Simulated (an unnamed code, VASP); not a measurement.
# SnO2 in two plane-wave programs

Wanted: the spread between two codes on one cell, functional and k mesh. The cell is taken from a series of runs on this material, whose earlier steps may have relaxed, scaled, displaced or heated it; both programs get it as it stands.

Method: plane waves, with VASP 6.6.1 beside it; PBEsol, in the unnamed code.

### Step 1. The structure

The cell holds 3 atoms: 1 Sn and 2 O. Cell: a = 3.191 Å, b = 3.191 Å, c = 27.200 Å, α = 90.0°, β = 90.0°, γ = 120.0°. Vacuum lies along c.

### Step 2. The unnamed code: G0W0 gap, PBEsol

The unnamed code runs on its PAW soft_1 files.

Quasiparticle shifts depend on high empty states and on the cores, so they are the hardest test of two PAW sets.

The input, input.yaml:

```yaml
crystal:
  lattice:
    - [3.1913106965, 0.0, 0.0]
    - [-1.5956553482, 2.7637561345, 0.0]
    - [0.0, 0.0, 27.2]
  atoms:
    - { symbol: Sn, position: [0.0, 0.0, 0.5] }
    - { symbol: O, position: [0.3333333333, 0.6666666667, 0.5369635201] }
    - { symbol: O, position: [0.6666666667, 0.3333333333, 0.4630364799] }
  periodic: [true, true, false]
kpoints:
  mp_grid: { grid: [6, 6, 1] }
hamiltonian:
  xc: pbesol
  pseudopotentials: { kind: paw, paw: { folder: soft_1 }, xc_functional: pbe }
scf:
  occupations: { method: fixed }
  convergence: { dr2_threshold: 1.0e-10 }
gw:
  n_empty_bands: 465
  ecut_chi: 90.0
  qp_bands: [v2, c2]
  qp_kpoints: band_edges
  screening: { model: contour_deformation }
```

Launch:

```
> dft run input.yaml --threads 4 --pin off --max-ram 17510MiB --backend cpu --events-out ev --progress --plain --runs-dir out
```

Numbers of over 12 decimals in the logs are rounded to 6 here.

The log of the run:

```text
Engine: dft, aarch64-unknown-linux-gnu
Pseudopotentials: kind: paw
Pseudopotential: Sn, paw, valence charge 14, recommended cutoff 420 eV (normal), soft_1/Sn.paw
Pseudopotential: O, paw, valence charge 6, recommended cutoff 420 eV (normal), soft_1/O.paw
Functional definition: PBEsol
  exchange = pbesol_x
  correlation = pbesol_c
Crystal: 3 atoms, lattice volume = 239.904 Å³
Basis set: ecut = 420 eV, 4759 PW (Γ)
Bands: 17, of which v1, the nominal top of the filled ones, is band 13 counted from 1 (12 counted from 0)
Symmetry: 12 space group operations
Space group: P-3m1 (ITA 164), of the structure as read, at distance tolerance 6.2e-5 Å
k-points: 7 of 36
Non-local potential: Sn, projectors of the file, l = 0: 2, l = 1: 2, l = 2: 2, l = 3: 1
Non-local potential: O, projectors of the file, l = 0: 2, l = 1: 2, l = 2: 1
PAW form: soft (Blöchl's): semilocal exchange-correlation on the pseudo side does not see the compensation charge
PAW frozen core: Sn, regenerated for the run's functional, and the local potential with it (the file was generated under x = pbe(κ = 0.804, μ = 0.219515), c = pbe(β = 0.066725))
PAW frozen core: O, regenerated for the run's functional, and the local potential with it (the file was generated under x = pbe(κ = 0.804, μ = 0.219515), c = pbe(β = 0.066725))
PAW one-centre angular grid: Sn, 590 points (default); XC on 64 Gauss nodes
PAW one-centre angular grid: O, 110 points (default); XC on 64 Gauss nodes
Initial density: superposition of atomic densities (neutral atoms: chi_scale 0, normalization atom)
Initial wavefunctions: pseudopotential atomic-orbital guess
Functional: x = pbesol(κ = 0.804, μ = 0.123457), c = pbesol(β = 0.046)
SCF iter   1: F=—  HF=-7073.686852 eV  |F-HF|=—  |Δ(HF+E_count)|=         —  Δρ=6.00e-2  dr2=9.20e0  ethr=3.10e-3  ⟨swp⟩=6.9  Hψ=730  notcnv=0  defer=11
preconditioner: auto → none  [insulator: Δε(μ)=4.442 eV  Ē_g=19.380 eV  n_scr=16 (ndim 8)  ℏωp=12.2 eV  f_vac=0.798  ε∞_Penn≈1.4]
SCF iter   2: F=—  HF=-7071.838160 eV  |F-HF|=—  |Δ(HF+E_count)|=    1.85e0  Δρ=4.29e-2  dr2=2.67e0  ethr=3.10e-3  ⟨swp⟩=5.3  Hψ=440  notcnv=0  defer=13
SCF iter   3: F=—  HF=-7071.088195 eV  |F-HF|=—  |Δ(HF+E_count)|=   7.50e-1  Δρ=9.94e-3  dr2=1.07e-1  ethr=3.10e-3  ⟨swp⟩=4.4  Hψ=362  notcnv=0  defer=12
SCF iter   4: F=—  HF=-7071.078299 eV  |F-HF|=—  |Δ(HF+E_count)|=   9.90e-3  Δρ=1.51e-3  dr2=3.05e-3  ethr=4.12e-4  ⟨swp⟩=3.3  Hψ=255  notcnv=0  defer=14
SCF iter   5: F=—  HF=-7071.076411 eV  |F-HF|=—  |Δ(HF+E_count)|=   1.89e-3  Δρ=4.31e-4  dr2=1.86e-4  ethr=1.17e-5  ⟨swp⟩=4.7  Hψ=364  notcnv=0  defer=14
SCF iter   6: F=—  HF=-7071.076365 eV  |F-HF|=—  |Δ(HF+E_count)|=   4.64e-5  Δρ=2.24e-4  dr2=7.01e-5  ethr=7.15e-7  ⟨swp⟩=3.1  Hψ=253  notcnv=0  defer=14
SCF iter   7: F=—  HF=-7071.076332 eV  |F-HF|=—  |Δ(HF+E_count)|=   3.27e-5  Δρ=5.51e-5  dr2=3.93e-6  ethr=2.70e-7  ⟨swp⟩=3.3  Hψ=263  notcnv=0  defer=14
SCF iter   8: F=—  HF=-7071.076332 eV  |F-HF|=—  |Δ(HF+E_count)|=   6.25e-7  Δρ=9.70e-6  dr2=1.31e-7  ethr=1.51e-8  ⟨swp⟩=2.9  Hψ=263  notcnv=0  defer=14
SCF iter   9: F=—  HF=-7071.076332 eV  |F-HF|=—  |Δ(HF+E_count)|=   2.87e-8  Δρ=5.96e-7  dr2=5.19e-10  ethr=5.03e-10  ⟨swp⟩=3.4  Hψ=262  notcnv=0  defer=14
SCF iter  10: F=-7071.076332 eV  HF=-7071.076332 eV  |F-HF|=4.73e-11  |Δ(HF+E_count)|=  1.79e-10  Δρ=8.17e-8  dr2=1.24e-11  ethr=1.00e-12  ⟨swp⟩=18.0  Hψ=916  notcnv=0
SCF 1 converged in 10 iterations: F = -7071.076332 eV  dr2 = 1.24e-11
  greatest PAW one-centre occupation: 0.996 electrons in one spin orbital (limit 2), on the Sn atom at site 0 (counted from 0), in its partial waves of l = 2
NSCF: frozen V_eff on 7 k-points
G₀W₀ screening: q 1/7
[... further progress lines ...]
SCF converged after 10 iterations
Free energy (F): -7071.076332 eV
Harris-Foulkes:  -7071.076332 eV  (|F-HF|=4.73e-11)
Internal energy: -7071.076332 eV  (E = F + TS)
E sigma→0 (E₀):  -7071.076332 eV
Fermi energy:    -8.422911 eV
--- Per-component energies (eV) ---
  E_band       = -505.201979
  E_kinetic    = 506.378136
  E_local      = -42023.301420  (includes V_loc(G=0)·N_el)
  E_nonlocal   = 252.490561
  E_hartree    = 20717.491551
  E_xc         = -265.193181
  E_vxc        = -260.955865  (∫ρ·V_xc dr)
  E_paw        = -4613.334758  (= ΣΔE_a)
  E_vpaw       = -414.798111  (= ΣTr[D̂ρ^β])
  E_aug_tail   = 0.001861  (compensation charges beyond the density's cutoff)
  E_ewald      = 18354.035504
  E_core_change = 0.355415  (= ΣΔE_core)
  E_smearing   = -0.000000  (= −TS)
  E_closure    = -0.000000  (closes the sum)
  Σ components = -7071.076332   (vs F -7071.076332, Δ=0.00e0)
--- Band table (eV; the first three rows and the last of 7) ---
  k-point 0: bands = [... 9 lower, -9.5906, -9.0944, -9.0944, -9.0135, -5.6032, -2.5690, -0.1655, -0.1550]
  k-point 1: bands = [... 9 lower, -10.1737, -9.5852, -8.8953, -8.6514, -4.4384, -1.7047, 0.2463, 0.3979]
  k-point 2: bands = [... 9 lower, -10.9975, -9.6896, -8.7804, -8.5327, -3.0082, -1.0296, 1.1852, 1.9841]
  k-point 6: bands = [... 9 lower, -12.0156, -11.0417, -8.5476, -8.5476, -1.8720, 1.5988, 2.0414, 2.0414]
--- G₀W₀: contour deformation, 6 samples at zero and on the imaginary axis and 3 off it, 36 q-points, 465 empty bands' worth ---
  eigenvalues of the whole cell's RPA ε∞ on this k-mesh (on a slab, of 1 + 4πα/V) = 1.1044, 1.5857, 1.5857; static W/v taken at q = 0 is 0.752406
  bands read: the sum over 478 bands ends inside a degenerate multiplet in 1 slot, whose members it reads at an even weight; the widest, k=6: bands 478 to 479 (counted from 1) at 1/2 each
  gw.qp_kpoints: band_edges: 7 of 7 stored k-points solved, in 1 pass; an edge of the gap read off the rows below is read off those points alone
    ik  band        ε_KS         Σx   Σc(E_QP)       V_xc       Z   E_QP_lin       E_QP  E_QP is
     0    12     -9.0944   -26.5356     3.9714   -21.5327  0.7564   -10.1454   -10.1259  root
     0    13     -9.0135   -24.1482     4.4640   -18.4845  0.7439   -10.2475   -10.2131  root
     0    14     -5.6032   -13.3755    -2.3831   -17.0463  0.8197    -4.3010    -4.3156  root
     0    15     -2.5690    -9.5713    -3.2184   -14.1450  0.8290    -1.1922    -1.2138  root
     1    12     -8.8953   -26.2851     3.9299   -21.3580  0.7574    -9.9099    -9.8925  root
     1    13     -8.6514   -25.5274     4.5664   -19.8267  0.7453    -9.8132    -9.7856  root
     1    14     -4.4384   -14.3561    -2.6759   -18.5571  0.8075    -2.8862    -2.9134  root
     1    15     -1.7047    -9.1917    -3.4006   -13.9794  0.8226    -0.2935    -0.3177  root
     2    12     -8.7804   -26.2962     3.9234   -21.3677  0.7584    -9.8029    -9.7854  root
     2    13     -8.5327   -25.9961     4.6636   -20.1874  0.7448    -9.7061    -9.6778  root
     2    14     -3.0082   -14.6360    -3.3963   -19.8408  0.7966    -1.1487    -1.1997  root
     2    15     -1.0296    -7.5969    -3.7367   -12.6802  0.8304     0.3426     0.3170  root
     3    12     -8.7540   -26.3355     3.9274   -21.3946  0.7587    -9.7851    -9.7674  root
     3    13     -8.5218   -26.2005     4.6489   -20.3971  0.7456    -9.7053    -9.6762  root
     3    14     -2.7773   -13.6862    -3.5894   -19.0942  0.8051    -0.9080    -0.9587  root
     3    15     -0.8817    -8.4360    -3.8608   -13.7412  0.8223     0.5891     0.5628  root
     4    12     -9.0720   -25.6786     4.2018   -20.3663  0.7515   -10.2081   -10.1826  root
     4    13     -8.4997   -25.9375     4.6300   -20.1770  0.7454    -9.6572    -9.6302  root
     4    14     -3.1658   -14.9479    -3.2570   -19.9875  0.7940    -1.3340    -1.3832  root
     4    15     -0.5331    -8.2396    -3.6354   -13.2564  0.8141     0.8698     0.8483  root
     5    12     -8.8386   -25.8984     4.3359   -20.4482  0.7499    -9.9785    -9.9528  root
     5    13     -8.4229   -26.3119     4.5898   -20.6006  0.7471    -9.5704    -9.5445  root
     5    14     -2.3619   -14.6348    -3.7106   -20.2653  0.7913    -0.3778    -0.4421  root
     5    15      0.0317    -8.7305    -3.9912   -14.2258  0.8118     1.5705     1.5357  root
     6    12     -8.5476   -26.1851     4.5255   -20.5370  0.7477    -9.6963    -9.6702  root
     6    13     -8.5476   -26.1851     4.5255   -20.5370  0.7477    -9.6963    -9.6702  root
     6    14     -1.8720   -15.1059    -3.9145   -21.0335  0.7808     0.2163     0.1412  root
     6    15      1.5988    -8.5745    -4.4944   -14.6396  0.7760     3.1809     3.1695  root
```

The job ended after 2.3 min (4 threads of Arm Neoverse V1, shared host; peak memory 2.3 GiB).

(Part 1 of 2 ends here.)

[Lines on the potential files, build, host, timing and source positions are cut from VASP's logs without a mark.]

[Logs are printed without paths, hosts, clocks, repeated set-up lines and the standing remarks that a program may print on its own settings, such as how far it seeks lower states.]

[Hosts, paths, dates, database ids (printed as entryN), source tags and the programs' standing remarks are cut or masked in the printed files.]

[VASP runs that did not converge can be left out without a line of their own.]
